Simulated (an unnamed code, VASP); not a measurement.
**Te2W (2H-WTe2 4 layers, 2H (AA')) in two plane-wave programs**

One calculation is typed for both programs; each brings its own data sets. How far apart do they land? The cell is taken from a series of runs on this material, whose earlier steps may have relaxed, scaled, displaced or heated it; both programs get it as it stands.

Method: plane waves, with VASP 6.6.1 beside it; PBE with D3(BJ), in the unnamed code.

### Step 1. The starting structure

The cell holds 12 atoms: 8 Te and 4 W. Cell: a = 3.503 Å, b = 3.503 Å, c = 42.256 Å, α = 90.0°, β = 90.0°, γ = 120.0°. Vacuum lies along c.

As a file:

```xyz
12
Lattice="3.5026 0.0000 0.0000 -1.7513 3.0334 0.0000 0.0000 0.0000 42.2562" Properties=species:S:1:pos:R:3
Te    0.0000    2.0223    9.0000
Te    0.0000    2.0223   12.6517
Te    1.7513    3.0334   15.8693
Te    1.7513    3.0334   19.5183
Te    0.0000    2.0223   22.7379
Te    0.0000    2.0223   26.3870
Te    1.7513    3.0334   29.6045
Te    1.7513    3.0334   33.2562
W     1.7513    3.0334   10.8251
W     0.0000    2.0223   17.6938
W     1.7513    3.0334   24.5625
W     0.0000    2.0223   31.4311
```

### Step 2. VASP: single point, PBE with D3(BJ)

A single point takes one fixed geometry, so differences don't come from the geometry; what else differs is listed under the comparison.

Lines of VASP's logs that name or quote its potential files are left out.

Contents of INCAR:

```
SYSTEM = Te2W
PREC = Accurate
ENCUT = 520
EDIFF = 1E-06
NELM = 120
ISMEAR = -1
SIGMA = 0.02585
LREAL = .FALSE.
ALGO = Normal
GGA = PE
IVDW = 12
NBANDS = 48
LASPH = .TRUE.
LORBIT = 11
LWAVE = .FALSE.
LCHARG = .FALSE.
ISIF = 2
LDIPOL = .TRUE.
IDIPOL = 3
DIPOL = 0.5 0.5 0.5
LVHAR = .TRUE.
GGA_COMPAT = .FALSE.
EFERMI = MIDGAP
NELMDL = -8
KPAR = 2
```

Contents of POSCAR:

```
Te2W
1.0
    3.5026469087      0.0000000000      0.0000000000
   -1.7513234544      3.0333812034      0.0000000000
    0.0000000000      0.0000000000     42.2562276791
Te W
8 4
Direct
    0.3333333333      0.6666666666      0.2129863571
    0.3333333333      0.6666666666      0.2994050929
    0.9999999999      1.0000000000      0.3755484109
    0.9999999999      1.0000000000      0.4619043725
    0.3333333333      0.6666666666      0.5380956275
    0.3333333333      0.6666666666      0.6244515891
    0.9999999999      1.0000000000      0.7005949071
    0.9999999999      1.0000000000      0.7870136429
    0.9999999999      1.0000000000      0.2561777829
    0.3333333333      0.6666666666      0.4187255527
    0.9999999999      1.0000000000      0.5812744473
    0.3333333333      0.6666666666      0.7438222171
```

Contents of KPOINTS:

```
Automatic mesh
0
Gamma
18 18 1
0 0 0
```

Potentials, in the order of the species: Te and W (PBE family, release 64).

Launch:

```
$ mpirun -np 2 vasp_std
```

Numbers of over 12 decimals in the logs are rounded to 6 here.

The program printed:

```text
[banner, memory and clock lines left out]
running    2 mpi-ranks, on    1 nodes
 distrk:  each k-point on    1 cores,    2 groups
 distr:  one band on    1 cores,    1 groups

 POSCAR found type information on POSCAR TeW
 POSCAR found :  2 types and      12 ions
 LDA part: xc-table for (Slater+PW92), standard interpolation
 POSCAR, INCAR and KPOINTS ok, starting setup
 FFT: planning ... GRIDC
 FFT: planning ... GRID_SOFT
 FFT: planning ... GRID
 WAVECAR not read
 entering main loop
       N       E                     dE             d eps       ncg     rms          rms(c)
DAV:   1     0.412265124284E+03    0.41227E+03   -0.26686E+04  3576   0.121E+03
DAV:   2    -0.351609629315E+02   -0.44743E+03   -0.42879E+03  4888   0.224E+02
DAV:   3    -0.781709506162E+02   -0.43010E+02   -0.42128E+02  4280   0.713E+01
DAV:   4    -0.805094321504E+02   -0.23385E+01   -0.23190E+01  5488   0.166E+01
DAV:   5    -0.805679421437E+02   -0.58510E-01   -0.58386E-01  5240   0.296E+00
DAV:   6    -0.805696167543E+02   -0.16746E-02   -0.16733E-02  5568   0.440E-01
DAV:   7    -0.805696655779E+02   -0.48824E-04   -0.48810E-04  5272   0.768E-02
DAV:   8    -0.805696677467E+02   -0.21689E-05   -0.21687E-05  5080   0.125E-02    0.391E+01
DAV:   9    -0.785016490261E+02    0.20680E+01   -0.88893E+00  5088   0.977E+00    0.185E+01
DAV:  10    -0.782269319828E+02    0.27472E+00   -0.81453E+00  4504   0.962E+00    0.916E+00
DAV:  11    -0.777623292531E+02    0.46460E+00   -0.12040E+00  4648   0.454E+00    0.261E+00
DAV:  12    -0.777280987887E+02    0.34230E-01   -0.51949E-01  4928   0.230E+00    0.138E+00
DAV:  13    -0.777224174294E+02    0.56814E-02   -0.67970E-02  4736   0.102E+00    0.473E-01
DAV:  14    -0.777226139905E+02   -0.19656E-03   -0.90616E-03  4608   0.378E-01    0.266E-01
[...]
DAV:  21    -0.777219842505E+02   -0.15922E-03   -0.30233E-05  4264   0.137E-02    0.639E-03
DAV:  22    -0.777220112084E+02   -0.26958E-04   -0.47587E-06  4112   0.651E-03    0.586E-03
DAV:  23    -0.777220246369E+02   -0.13428E-04   -0.59454E-07  2888   0.295E-03    0.369E-03
DAV:  24    -0.777220462267E+02   -0.21590E-04   -0.12180E-06  3200   0.295E-03    0.174E-03
DAV:  25    -0.777220533127E+02   -0.70860E-05   -0.82107E-07  3008   0.196E-03    0.152E-03
DAV:  26    -0.777220555252E+02   -0.22124E-05   -0.10260E-07  2472   0.100E-03    0.135E-03
DAV:  27    -0.777220588870E+02   -0.33618E-05   -0.13995E-07  2632   0.839E-04    0.655E-04
DAV:  28    -0.777220598097E+02   -0.92275E-06   -0.66231E-08  2472   0.559E-04
   1 F= -.83802827E+02 E0= -.83802827E+02  d E =-.467262E-08
```

Hardware: 2 MPI ranks of Intel Xeon 6975P-C (Granite Rapids), shared host.

Parts of OUTCAR (step 2):

```text
ion  position               nearest neighbor table
   1  0.333  0.667  0.213-   9 2.72   9 2.72   9 2.72   2 3.65
   2  0.333  0.667  0.299-   9 2.73   9 2.73   9 2.73   1 3.65
   3  1.000  0.000  0.376-  10 2.72  10 2.72  10 2.72   4 3.65
   4  1.000  0.000  0.462-  10 2.72  10 2.72  10 2.72   3 3.65
   5  0.333  0.667  0.538-  11 2.72  11 2.72  11 2.72   6 3.65
   6  0.333  0.667  0.624-  11 2.72  11 2.72  11 2.72   5 3.65
   7  1.000  0.000  0.701-  12 2.73  12 2.73  12 2.73   8 3.65
   8  1.000  0.000  0.787-  12 2.72  12 2.72  12 2.72   7 3.65
   9  1.000  0.000  0.256-   1 2.72   1 2.72   1 2.72   2 2.73   2 2.73   2 2.73
  10  0.333  0.667  0.419-   3 2.72   3 2.72   3 2.72   4 2.72   4 2.72   4 2.72
  11  1.000  0.000  0.581-   6 2.72   6 2.72   6 2.72   5 2.72   5 2.72   5 2.72
  12  0.333  0.667  0.744-   8 2.72   8 2.72   8 2.72   7 2.73   7 2.73   7 2.73

  LATTYP: Found a hexagonal cell.
 ALAT       =     3.5026469087
 C/A-ratio  =    12.0640843284

 Subroutine GETGRP returns: Found 12 space group operations
 (whereof  6 operations were pure point group operations)

The static configuration has the point symmetry C_3v.
 The point group associated with its full space group is D_3d.

 Found     37 irreducible k-points:

   k-points           NKPTS =     37   k-points in BZ     NKDIM =     37   number of bands    NBANDS=     48

   dimension x,y,z NGX =    28 NGY =   28 NGZ =  320
   dimension x,y,z NGXF=    56 NGYF=   56 NGZF=  640

   ENCUT  =  520.0 eV  38.22 Ry    6.18 a.u.   6.51  6.51 78.57*2*pi/ulx,y,z

   NELECT =      72.0000    total number of electrons

 k-points in reciprocal lattice and weights: Automatic mesh
   0.00000000  0.00000000  0.00000000       0.003
   0.05555556 -0.00000000  0.00000000       0.019
   0.11111111 -0.00000000  0.00000000       0.019
   0.16666667 -0.00000000  0.00000000       0.019
   0.22222222  0.00000000  0.00000000       0.019
   0.27777778 -0.00000000  0.00000000       0.019
   0.33333333 -0.00000000  0.00000000       0.019
   0.38888889 -0.00000000  0.00000000       0.019
   0.44444444  0.00000000  0.00000000       0.019
[...]
0.33333333  0.27777778  0.00000000       0.037
   0.33333333  0.33333333  0.00000000       0.006

 dipolmoment           0.000000      0.000000      0.000001 electrons x Angstroem

 average (electrostatic) potential at core
       1 -91.0201       2 -91.0432       3 -91.0550       4 -91.0540       5 -91.0540
       6 -91.0550       7 -91.0432       8 -91.0201       9 -42.3561      10 -42.3575
      11 -42.3575      12 -42.3561

 E-fermi :   3.7458

 k-point     1 :       0.0000    0.0000    0.0000
  band No.  band energies     occupation
    ...
     32       2.4142      2.00000
     33       2.4142      2.00000
     34       3.1375      2.00000
     35       3.2764      2.00000
     36       3.3407      2.00000
     37       6.3297      0.00000
     38       6.3297      0.00000
     39       6.3564      0.00000
     40       6.3564      0.00000
     41       6.4054      0.00000
    ...

 k-point     2 :       0.0556   -0.0000    0.0000
  band No.  band energies     occupation
    ...
     32       2.4296      2.00000
     33       2.4397      2.00000
     34       3.1774      2.00000
     35       3.2576      2.00000
     36       3.2953      2.00000
     37       6.1570      0.00000
     38       6.1817      0.00000
     39       6.2251      0.00000
     40       6.2921      0.00000
     41       6.3497      0.00000
    ...

 k-point     3 :       0.1111   -0.0000    0.0000
  band No.  band energies     occupation
    ...
     32       2.4430      2.00000
     33       2.4540      2.00000
     34       3.1362      2.00000
     35       3.1431      2.00000
     36       3.1499      2.00000
     37       5.8117      0.00000
     38       5.8301      0.00000
     39       5.8694      0.00000
     40       5.8891      0.00000
     41       5.9015      0.00000
    ...

 Edisp (eV)   -6.08077

  Total      -0.93854    -0.93854    -1.13773     0.00000     0.00000    -0.00000
  in kB      -3.34925    -3.34925    -4.06008     0.00000     0.00000    -0.00000
  external pressure =       -3.59 kB  Pullay stress =        0.00 kB

  energy-cutoff  :      520.00
  volume of cell :      448.97
      direct lattice vectors                 reciprocal lattice vectors
     3.502646909  0.000000000  0.000000000     0.285498375  0.164832564  0.000000000
    -1.751323454  3.033381203  0.000000000     0.000000000  0.329665127  0.000000000
     0.000000000  0.000000000 42.256227679     0.000000000  0.000000000  0.023665151

 POSITION                                       TOTAL-FORCE (eV/Angst)
 -----------------------------------------------------------------------------------
     -0.00000      2.02225      9.00000         0.000000      0.000000      0.071576
     -0.00000      2.02225     12.65173         0.000000     -0.000000     -0.068179
      3.50265      0.00000     15.86926        -0.000000      0.000000      0.067846
      3.50265      0.00000     19.51834        -0.000000      0.000000     -0.067141
     -0.00000      2.02225     22.73789         0.000000     -0.000000      0.067141
     -0.00000      2.02225     26.38697         0.000000     -0.000000     -0.067846
      3.50265      0.00000     29.60450        -0.000000     -0.000000      0.068179
      3.50265      0.00000     33.25623        -0.000000     -0.000000     -0.071576
      3.50265      0.00000     10.82511        -0.000000      0.000000     -0.000941
     -0.00000      2.02225     17.69376         0.000000      0.000000      0.000026
      3.50265      0.00000     24.56247         0.000000     -0.000000     -0.000026
     -0.00000      2.02225     31.43112         0.000000      0.000000      0.000941
 -----------------------------------------------------------------------------------
    total drift:                                0.000000      0.000000      0.000027

  FREE ENERGIE OF THE ION-ELECTRON SYSTEM (eV)
  ---------------------------------------------------
  free  energy   TOTEN  =       -83.8028267001 eV

  energy  without entropy=      -83.8028266954  energy(sigma->0) =      -83.80282670

 vacuum level on the upper side and lower side of the slab         7.895         7.895

 total charge
# of ion       s       p       d       tot
------------------------------------------
    1        1.381   1.998   0.067   3.446
    2        1.384   1.992   0.071   3.447
    3        1.384   1.992   0.072   3.447
    4        1.384   1.992   0.072   3.447
    5        1.384   1.992   0.072   3.447
    6        1.384   1.992   0.072   3.447
    7        1.384   1.992   0.071   3.447
    8        1.381   1.998   0.067   3.446
    9        0.512   0.523   4.155   5.190
   10        0.513   0.523   4.158   5.194
   11        0.513   0.523   4.158   5.194
   12        0.512   0.523   4.155   5.190
--------------------------------------------------
tot         13.114  18.038  17.190  48.342

[... 3 further parts left out ...]
```

This run has no spin polarisation, so a moment on W, if there is one, isn't seen.

(Continued in part 2 of 2.)

[Lines on the potential files, build, host, timing and source positions are cut from VASP's logs without a mark.]

[Logs are printed without paths, hosts, clocks, repeated set-up lines and the standing remarks that a program may print on its own settings, such as how far it seeks lower states.]

[Hosts, paths, dates, database ids (printed as entryN), source tags and the programs' standing remarks are cut or masked in the printed files.]

[VASP runs that did not converge can be left out without a line of their own.]
